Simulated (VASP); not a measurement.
Here is the system:

```xyz
4
Lattice="2.6861 0.0000 0.0000 -1.3430 2.3262 0.0000 0.0000 0.0000 8.6425" Properties=species:S:1:pos:R:3 pbc="T T T"
Ru    -0.0192    -0.0474     0.0281
Ru    -0.0402     0.0200     4.2584
Ru     0.0358     1.6295     2.1496
Ru     1.3666     0.7241     6.5276
```

Method: PBE GGA, VASP's PBE PAW potentials (set 64) (plane waves; VASP). Run with 300 eV cut-off, 7×7×2 Γ-centred mesh, Fermi-Dirac smearing of 0.050 eV, potentials Ru_pv.

At this cut-off the stress carries a Pulay error, which pulls relaxed volumes low.

Question: Predict the energy per atom (σ→0), pressure, largest force, band gap (on the k-mesh) with the smallest direct gap where there is one.

Answer: 
```json
{
 "band gap (on the k-mesh)": "none (metal, semimetal or under 0.01 eV)",
 "energy per atom (σ→0)": "-9.124 eV/atom",
 "pressure": "8.07 GPa",
 "largest_force": "0.973 eV/Å"
}
```

Total energies compare only between runs with the same potentials, cut-off and functional.

The structure was generated: Ru was put into an ordered model structure, which need not be its known phase. The cell was not relaxed at this level, atoms are displaced from their ideal sites. The k-mesh is coarse (spacing up to 0.39 per Å, 2π included), so the numbers may not be converged in it.
